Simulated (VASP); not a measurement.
# Al3GaO6 (R3) in VASP: settings compared

One crystal, Al3GaO6, is run at these levels: PBEsol, LDA; tasks: relaxation of cell and atoms.

Everything below comes from runs of VASP 6.6.1. Logs are shortened: lines on timing, memory, paths and dates and some standing lists are left out, and cuts for length are marked.

## Step 1: Starting point

Symmetry: R3, No. 146, trigonal system. The conventional cell has a = 4.847 Å, b = 4.847 Å, c = 13.232 Å, α = 90.00°, β = 90.00°, γ = 120.00°. Ga (site symmetry 3) has 6 O at 1.89 to 2.01 Å as nearest neighbours. Around Al (site symmetry 3) lie 6 O at 1.89 to 2.01 Å. Al (site symmetry 3) is surrounded by 6 O at 1.89 to 2.01 Å. Al (site symmetry 3) has 6 O at 1.89 to 2.01 Å as nearest neighbours. O (site symmetry 1) has 3 Al at 1.89 to 2.01 Å and 1 Ga at 2.01 Å as nearest neighbours. O (site symmetry 1) has 3 Al at 1.89 to 2.01 Å and 1 Ga at 1.89 Å as nearest neighbours.

The cell comes from a database or a generator and needn't be the stable form of this composition.

## Step 2: Relaxation of cell and atoms, PBEsol

The input, INCAR:

```
PREC     = Accurate       # precision mode
ENCUT    = 600            # plane-wave cutoff, eV
EDIFF    = 1E-6           # SCF threshold, eV
ISMEAR   = 0              # smearing method
SIGMA    = 0.02           # smearing width, eV
LREAL    = F              # projectors in reciprocal space
LASPH    = T              # aspherical terms in the spheres
NELM     = 100            # most SCF steps
ALGO     = Normal         # electronic algorithm
ISIF     = 3              # what is computed and relaxed
LWAVE    = F              # write WAVECAR
LCHARG   = F              # write CHGCAR
GGA      = PS             # functional
IBRION   = 2              # ionic algorithm
NSW      = 40             # ionic steps
EDIFFG   = -0.01          # ionic threshold
KPAR     = 2
```

The input, KPOINTS:

```
regular mesh
0
Gamma
  2 2 2
```

The input, POSCAR:

```
Al3GaO6
1.0
   -2.4236351600      4.1978592400      0.0000000000
   -4.8472703300      0.0000000000      0.0000000000
   -2.4236351600      1.3992864100      4.4105213400
Ga Al O
1 3 6
Direct
    0.3520960000      0.3520960000      0.9437120000
    0.1479040000      0.1479040000      0.5562880000
    0.8520960000      0.8520960000      0.4437120000
    0.6479040000      0.6479040000      0.0562880000
    0.2500000000      0.5561455000      0.2500000000
    0.4438545000      0.0561455000      0.7500000000
    0.5561455000      0.9438545000      0.2500000000
    0.9438545000      0.2500000000      0.2500000000
    0.0561455000      0.7500000000      0.7500000000
    0.7500000000      0.4438545000      0.7500000000
```

Potentials or basis: VASP PAW PBE potentials, release 64 (Ga_d, Al, O).

Command:

```bash
$ cat potpaw_PBE.64/Ga_d/POTCAR potpaw_PBE.64/Al/POTCAR potpaw_PBE.64/O/POTCAR > POTCAR
$ mpirun -np 4 vasp_std > vasp.out
```

OUTCAR:

```text
PREC = Accurate
   ENCUT = 600
   EDIFF = 1E-6
   ISMEAR = 0
   LREAL = F
   LASPH = T
   NELM = 100
   ISIF = 3
   GGA = PS
   IBRION = 2
   NSW = 40
   EDIFFG = -0.01

 ion  position               nearest neighbor table
   1  0.352  0.352  0.944-  10 1.89   9 1.89   6 1.89   5 2.01   7 2.01   8 2.01   2 2.70   4 2.84
                             4 2.84   4 2.84
   2  0.148  0.148  0.556-   6 1.89  10 1.89   9 1.89   8 2.01   7 2.01   5 2.01   1 2.70   3 2.84
                             3 2.84   3 2.84
   3  0.852  0.852  0.444-   7 1.89   5 1.89   8 1.89   9 2.01   6 2.01  10 2.01   4 2.70   2 2.84
                             2 2.84   2 2.84   4 3.28   4 3.28   4 3.28
   4  0.648  0.648  0.056-   5 1.89   8 1.89   7 1.89  10 2.01   6 2.01   9 2.01   3 2.70   1 2.84
                             1 2.84   1 2.84   3 3.28   3 3.28   3 3.28
   5  0.250  0.556  0.250-   4 1.89   3 1.89   1 2.01   2 2.01
   6  0.444  0.056  0.750-   2 1.89   1 1.89   4 2.01   3 2.01
   7  0.556  0.944  0.250-   3 1.89   4 1.89   1 2.01   2 2.01
   8  0.944  0.250  0.250-   4 1.89   3 1.89   2 2.01   1 2.01
   9  0.056  0.750  0.750-   1 1.89   2 1.89   3 2.01   4 2.01
  10  0.750  0.444  0.750-   1 1.89   2 1.89   4 2.01   3 2.01

  LATTYP: Found a trigonal (rhomboedric) cell.
 ALAT       =     5.2234766560
 COS(alpha) =     0.5694286098

  Lattice vectors:

 A1 = (   0.0000000000,  -2.7985728300,   4.4105213400)
 A2 = (   2.4236351700,   1.3992864100,   4.4105213400)
 A3 = (  -2.4236351600,   1.3992864100,   4.4105213400)

Analysis of symmetry for initial positions (statically):
=====================================================================
 Subroutine PRICEL returns:
 Original cell was already a primitive cell.

 Routine SETGRP: Setting up the symmetry group for a
 trigonal (rhombohedral) supercell.

 Subroutine GETGRP returns: Found  3 space group operations
 (whereof  3 operations were pure point group operations)
 out of a pool of 12 trial point group operations.

The static configuration has the point symmetry C_3 .

Analysis of symmetry for dynamics (positions and initial velocities):
=====================================================================
 Subroutine PRICEL returns:
 Original cell was already a primitive cell.

 Routine SETGRP: Setting up the symmetry group for a
 trigonal (rhombohedral) supercell.

 Subroutine GETGRP returns: Found  3 space group operations
 (whereof  3 operations were pure point group operations)
 out of a pool of 12 trial point group operations.

The dynamic configuration has the point symmetry C_3 .

 Subroutine INISYM returns: Found  3 space group operations
 (whereof  3 operations are pure point group operations),
 and found     1 'primitive' translations

----------------------------------------------------------------------------------------

                                     Primitive cell

  volume of cell :      89.7460

  direct lattice vectors                    reciprocal lattice vectors
    -2.423635160  4.197859240  0.000000000     0.000000000  0.238216658 -0.075576855
    -4.847270330  0.000000000  0.000000000    -0.206301677 -0.119108329 -0.075576855
    -2.423635160  1.399286410  4.410521340     0.000000000  0.000000000  0.226730566

  length of vectors
     4.847270323  4.847270330  5.223476652     0.249918061  0.249918061  0.226730566

  position of ions in fractional coordinates (direct lattice)
     0.352096000  0.352096000  0.943712000
     0.147904000  0.147904000  0.556288000
     0.852096000  0.852096000  0.443712000
     0.647904000  0.647904000  0.056288000
     0.250000000  0.556145500  0.250000000
     0.443854500  0.056145500  0.750000000
     0.556145500  0.943854500  0.250000000
     0.943854500  0.250000000  0.250000000
     0.056145500  0.750000000  0.750000000
     0.750000000  0.443854500  0.750000000

  ion indices of the primitive-cell ions
   primitive index   ion index
                 1           1
                 2           2
                 3           3
                 4           4
                 5           5
                 6           6
                 7           7
                 8           8
                 9           9
                10          10

----------------------------------------------------------------------------------------

 KPOINTS: regular mesh

Automatic generation of k-mesh.
 Grid dimensions read from file:
 generate k-points for:    2    2    2

 Generating k-lattice:

  Cartesian coordinates                     Fractional coordinates (reciprocal lattice)
     0.000000000  0.119108329 -0.037788428     0.500000000  0.000000000  0.000000000
    -0.103150839 -0.059554164 -0.037788428     0.000000000  0.500000000  0.000000000
     0.000000000  0.000000000  0.113365283     0.000000000  0.000000000  0.500000000

  Length of vectors
     0.124959031  0.124959030  0.113365283

  Shift w.r.t. Gamma in fractional coordinates (k-lattice)
[... 37 lines left out ...]
   ISIF   =      3    stress and relaxation
   ISYM   =      2    0-nonsym 1-usesym 2-fastsym
   POTIM  = 0.5000    time-step for ionic-motion
   TEBEG  =    0.0;   TEEND  =   0.0 temperature during run
   PSTRESS=    0.0 pullay stress
   NELECT =      58.0000    total number of electrons
   NUPDOWN=      -1.0000    fix difference up-down
   EMIN   =  10.00;   EMAX   =-10.00  energy-range for DOS
   EFERMI =   0.00;   METHOD = LEGACY
   ISMEAR =     0;   SIGMA  =   0.02  broadening in eV -4-tet -1-fermi 0-gaus
   EFERMI_NEDOS =   21; number of points for ismear=-14 and -15
   IALGO  =     38    algorithm
   IMIX   =      4    mixing-type and parameters
     AMIX     =   0.40;   BMIX     =  1.00
     AMIX_MAG =   1.60;   BMIX_MAG =  1.00
  volume/ion in A,a.u.               =       8.97        60.56
  Fermi-wavevector in a.u.,A,eV,Ry     =   1.415400  2.674718 27.257324  2.003357
  Thomas-Fermi vector in A             =   2.536842
   LORBIT       =      0    0 simple, 1 ext, 2 COOP (PROOUT), +10 PAW based schemes
   GGA     = PS    functional components
   LHFCALC =     F    Hartree Fock is set to
   AEXX    =    0.0000 exact exchange contribution
   IVDW    =     0    specifies the selected vdW correction
   LEPSILON=     F    determine dielectric tensor
   LRPA    =     F    only Hartree local field effects (RPA)
 conjugate gradient relaxation of ions
 non-spin polarized calculation
 Gauss-broadening in eV      SIGMA  =   0.02
  energy-cutoff  :      600.00
  volume of cell :       89.75
 maximum number of plane-waves:      3006
 NGX is ok and might be reduce to    40
   NGX = 19   NGY = 19   NGZ = 21

--------------------------------------- Ionic step        1  -------------------------------------------

 number of electron      57.9999995 magnetization

 Free energy of the ion-electron system (eV)
  ---------------------------------------------------
  ext. energy  EPLUGINS =         0.00000000
  ---------------------------------------------------
  free energy    TOTEN  =       -74.63613849 eV

  energy without entropy =      -74.63613849  energy(sigma->0) =      -74.63613849

------------------------ aborting loop because EDIFF is reached ----------------------------------------

  FORCE on cell =-STRESS in cart. coord.  units (eV):
  Direction    XX          YY          ZZ          XY          YZ          ZX
  --------------------------------------------------------------------------------------
  -------------------------------------------------------------------------------------
  Total       -1.3925058     -1.3925058     -1.8885340      0.0000001      0.0000000     -0.0000000
  in kB      -24.8595093    -24.8595092    -33.7147817      0.0000013      0.0000000     -0.0000000
  external PRESSURE =     -27.8112668 kB  Pullay stress =       0.0000000 kB
[... 113 lines left out ...]
  FREE ENERGIE OF THE ION-ELECTRON SYSTEM (eV)
  ---------------------------------------------------
  free  energy   TOTEN  =       -74.8110140055 eV

  energy  without entropy=      -74.8110140055  energy(sigma->0) =      -74.81101401

[... ionic steps 4 to 10 ...]

--------------------------------------- Ionic step       11  -------------------------------------------

 number of electron      58.0000003 magnetization

------------------------ aborting loop because EDIFF is reached ----------------------------------------
[... 83 lines left out ...]
--------------------------------------- Ionic step       13  -------------------------------------------

 number of electron      58.0000003 magnetization

 Free energy of the ion-electron system (eV)
  ---------------------------------------------------
  ext. energy  EPLUGINS =         0.00000000
  ---------------------------------------------------
  free energy    TOTEN  =       -74.85190869 eV

  energy without entropy =      -74.85190869  energy(sigma->0) =      -74.85190869

 E-fermi :   5.6570     XC(G=0): -12.0674

 val. band max:        5.4951287352   @ k =   0.0000   0.0000   0.0000
 cond. band min:      10.3739235208   @ k =   0.0000   0.0000   0.0000
 fundamental gap:      4.8787947856
 Fermi energy:         5.6570418223

 k-point     1 :       0.0000    0.0000    0.0000
  band No.  band energies     occupation
      1     -13.5595      2.00000
      2     -11.2525      2.00000
      3     -11.1462      2.00000
      4     -11.1462      2.00000
      5     -10.7589      2.00000
      6     -10.7589      2.00000
[... 28 lines left out ...]
     35      16.6713      0.00000
     36      17.2029      0.00000

 k-point     2 :       0.5000    0.0000    0.0000
  band No.  band energies     occupation
      1     -12.5195      2.00000
      2     -12.3768      2.00000
      3     -11.2456      2.00000
      4     -11.0228      2.00000
      5     -10.9403      2.00000
      6     -10.8953      2.00000
[... 28 lines left out ...]
     35      16.7065      0.00000
     36      16.8293      0.00000

 k-point     3 :       0.5000    0.5000    0.0000
  band No.  band energies     occupation
      1     -12.4751      2.00000
      2     -11.7889      2.00000
      3     -11.5309      2.00000
      4     -11.3783      2.00000
      5     -11.2169      2.00000
      6     -10.7775      2.00000
[... 28 lines left out ...]
     35      16.2495      0.00000
     36      16.6051      0.00000

 k-point     4 :       0.0000    0.0000    0.5000
  band No.  band energies     occupation
      1     -12.7174      2.00000
      2     -12.4169      2.00000
      3     -11.1440      2.00000
      4     -11.1440      2.00000
      5     -10.7802      2.00000
      6     -10.7802      2.00000
[... 65 lines left out ...]
  FREE ENERGIE OF THE ION-ELECTRON SYSTEM (eV)
  ---------------------------------------------------
  free  energy   TOTEN  =       -74.8519086880 eV

  energy  without entropy=      -74.8519086880  energy(sigma->0) =      -74.85190869

 reached required accuracy - stopping structural energy minimisation
```

It took 72 s on 4 MPI ranks of Intel Xeon Platinum 8488C (Sapphire Rapids), shared host; peak memory 0.2 GiB.

What came out:

```
Free energy                            : -74.8519 eV
Relaxed volume                         : 8.83 Å³/atom
Relaxed cell                           : a = 4.831 Å, b = 4.831 Å, c = 5.181 Å, α = 62.21°, β = 62.21°, γ = 60.00°
Space group after relaxing (to 0.05 Å) : R3 (No. 146)
Energy gained by relaxing              : 21.6 meV/atom
Ionic steps                            : 13
Pressure after relaxing                : 0.1 GPa
Largest force after relaxing           : 0.004 eV/Å
Band gap on the k mesh                 : 4.88 eV, direct
```

Forces on the atoms (eV/Å):
```
Ga   0.000  0.000 -0.001
Al   0.000  0.000  0.000
Al   0.000  0.000  0.004
Al   0.000  0.000  0.000
O    0.001  0.000  0.000
O   -0.001 -0.001 -0.001
O   -0.001 -0.001  0.000
O   -0.001  0.001  0.000
O   -0.001  0.001 -0.001
O    0.001  0.000 -0.001
```

Step by step:
| step | energy change (eV) | largest force (eV/Å) | pressure (GPa) | volume (Å³) |
| --- | --- | --- | --- | --- |
| 1 | 0.0000 | 1.2938 | -2.78 | 89.75 |
| 2 | -0.1677 | 0.5075 | 1.78 | 87.74 |
| 3 | -0.1749 | 0.5097 | 0.84 | 88.07 |
| 4 | -0.2032 | 0.2552 | -0.39 | 88.45 |
| 5 | -0.2073 | 0.1966 | -1.01 | 88.65 |
| 6 | -0.2148 | 0.0599 | 0.67 | 88.03 |
| 7 | -0.2148 | 0.0662 | 0.49 | 88.08 |
| 8 | -0.2155 | 0.0339 | -0.30 | 88.36 |
| 9 | -0.2156 | 0.0280 | -0.03 | 88.29 |
| 10 | -0.2156 | 0.0283 | -0.08 | 88.29 |
| 11 | -0.2157 | 0.0186 | -0.02 | 88.28 |
| 12 | -0.2157 | 0.0144 | -0.02 | 88.27 |
| 13 | -0.2158 | 0.0040 | 0.05 | 88.25 |

Final structure:
```cif
data_structure
_symmetry_space_group_name_H-M 'P 1'
_symmetry_Int_Tables_number 1
_cell_length_a 4.8309
_cell_length_b 4.8309
_cell_length_c 5.1814
_cell_angle_alpha 62.214
_cell_angle_beta 62.214
_cell_angle_gamma 60.000
_cell_volume 88.25
loop_
_atom_site_label
_atom_site_type_symbol
_atom_site_fract_x
_atom_site_fract_y
_atom_site_fract_z
_atom_site_occupancy
Ga1 Ga 0.35844 0.35844 0.92467 1
Al1 Al 0.15089 0.15089 0.54733 1
Al2 Al 0.85216 0.85216 0.44353 1
Al3 Al 0.64663 0.64663 0.06010 1
O1 O 0.25135 0.55627 0.25832 1
O2 O 0.44285 0.04262 0.74980 1
O3 O 0.55627 0.93406 0.25832 1
O4 O 0.93406 0.25135 0.25832 1
O5 O 0.04262 0.76473 0.74980 1
O6 O 0.76473 0.44285 0.74980 1
```

Caveat: the k mesh is coarse (spacing up to 0.79 Å⁻¹), so the values aren't converged; the PAW data sets were made with another functional, which shifts forces and pressure a little. PBEsol gaps usually lie below the measured ones, often by a third to a half.

## Step 3: Relaxation of cell and atoms, LDA

The input, INCAR:

```
  PREC = Accurate
  ENCUT = 300
  EDIFF = 1E-7
  ISMEAR = 0
  SIGMA = 0.02
  LREAL = False
  LASPH = True
  NELM = 60
  ALGO = Normal
  ISIF = 3
  LWAVE = False
  LCHARG = False
  IBRION = 2
  NSW = 60
  EDIFFG = -0.02
  KPAR = 4
```

The input, KPOINTS:

```
regular mesh
0
Gamma
  3 3 3
```

POSCAR is that of step 2.

Potentials or basis: VASP PAW LDA potentials, release 64 (Ga_d, Al, O).

Command:

```bash
$ cat potpaw_LDA.64/Ga_d/POTCAR potpaw_LDA.64/Al/POTCAR potpaw_LDA.64/O/POTCAR > POTCAR
$ mpirun -np 4 vasp_std > vasp.out
```

Run time: 47 s. Hardware: 4 MPI ranks of Intel Xeon Platinum 8488C (Sapphire Rapids), shared host; peak memory 0.14 GiB.

The run converged, but a check on its numbers failed (symmetry, net force, bounds or a known fault of this set-up), so they aren't taken as properties of the crystal.

Caveat: the k mesh is coarse (spacing up to 0.52 Å⁻¹), so the values aren't converged; the cutoff lies under the usual one of these potentials, so the numbers hold a large basis-set error.

## Step 4: Relaxation of cell and atoms, PBEsol

The input, INCAR:

```
PREC = Accurate
ENCUT = 600
EDIFF = 1E-6
ISMEAR = 0
SIGMA = 0.02
LREAL = False
LASPH = True
NELM = 60
ALGO = Normal
ISIF = 3
LWAVE = False
LCHARG = False
GGA = PS
IBRION = 2
NSW = 60
EDIFFG = -0.005
KPAR = 8
```

The input, KPOINTS:

```
Automatic mesh
0
Gamma
  6 6 6
```

POSCAR is that of step 3.

Potentials or basis: VASP PAW PBE potentials, release 64 (Ga_d, Al, O).

Command:

```bash
$ cat potpaw_PBE.64/Ga_d/POTCAR potpaw_PBE.64/Al/POTCAR potpaw_PBE.64/O/POTCAR > POTCAR
$ mpirun -np 8 vasp_std > vasp.out
```

Run time: 1.8 min. Hardware: 8 MPI ranks of AMD EPYC 9R45 (Zen 5), shared host; peak memory 0.37 GiB.

The run converged. Its results:

```
Free energy                            : -74.9235 eV
Relaxed volume                         : 8.83 Å³/atom
Relaxed cell                           : a = 4.831 Å, b = 4.831 Å, c = 5.186 Å, α = 62.24°, β = 62.24°, γ = 60.00°
Space group after relaxing (to 0.05 Å) : R3 (No. 146)
Energy gained by relaxing              : 21.9 meV/atom
Ionic steps                            : 12
Pressure after relaxing                : -0.1 GPa
Largest force after relaxing           : 0.004 eV/Å
Band gap on the k mesh                 : 4.80 eV, indirect (least direct gap 4.88 eV)
```

Forces on the atoms (eV/Å):
```
Ga   0.000  0.000 -0.001
Al   0.000  0.000  0.000
Al   0.000  0.000  0.004
Al   0.000  0.000  0.001
O    0.001  0.001  0.000
O    0.001 -0.002 -0.001
O    0.000 -0.002  0.000
O   -0.002  0.001  0.000
O   -0.002  0.000 -0.001
O    0.001  0.002 -0.001
```

Step by step:
```csv
step,energy change (eV),largest force (eV/Å),pressure (GPa),volume (Å³)
1,0.0000,1.3252,-2.61,89.75
2,-0.1700,0.5080,1.64,87.86
3,-0.1765,0.5093,0.80,88.16
4,-0.2056,0.2566,-0.35,88.52
5,-0.2101,0.2029,-1.03,88.73
6,-0.2175,0.0649,0.63,88.09
7,-0.2176,0.0737,0.46,88.16
8,-0.2182,0.0348,-0.32,88.43
9,-0.2183,0.0285,-0.06,88.36
10,-0.2185,0.0185,0.00,88.34
11,-0.2185,0.0142,0.02,88.33
12,-0.2185,0.0037,-0.05,88.35
```

Final structure:
```
Ga Al O
1.0
    -2.41530    4.18343    0.00000
    -4.83061    0.00000    0.00000
    -2.41530    1.39448    4.37169
Ga Al O
1 3 6
Direct
  0.35846 0.35846 0.92463
  0.15100 0.15100 0.54700
  0.85209 0.85209 0.44373
  0.64668 0.64668 0.05996
  0.25138 0.55593 0.25835
  0.44311 0.04199 0.74988
  0.55593 0.93434 0.25835
  0.93434 0.25138 0.25835
  0.04199 0.76503 0.74988
  0.76503 0.44311 0.74988
```

Levels at points of the mesh, in eV from the valence-band top:
| k point | band 25 | band 26 | band 27 | band 28 | band 29 | band 30 | band 31 | band 32 | band 33 | band 34 |
| --- | --- | --- | --- | --- | --- | --- | --- | --- | --- | --- |
| (0.00, 0.00, 0.00) | -0.42 | -0.42 | -0.08 | -0.08 | -0.08 | 4.80 | 8.04 | 9.35 | 10.87 | 10.87 |
| (0.50, 0.00, 0.00) | -1.20 | -0.89 | -0.77 | -0.31 | -0.18 | 6.73 | 8.85 | 9.04 | 9.27 | 10.85 |
| (0.50, 0.50, 0.00) | -1.19 | -1.07 | -0.83 | -0.55 | -0.22 | 7.02 | 9.27 | 9.49 | 9.57 | 10.25 |
| (0.00, 0.00, 0.50) | -1.79 | -0.50 | -0.50 | -0.20 | -0.20 | 6.74 | 7.86 | 9.57 | 10.71 | 11.42 |

Caveat: the PAW data sets were made with another functional, which shifts forces and pressure a little.
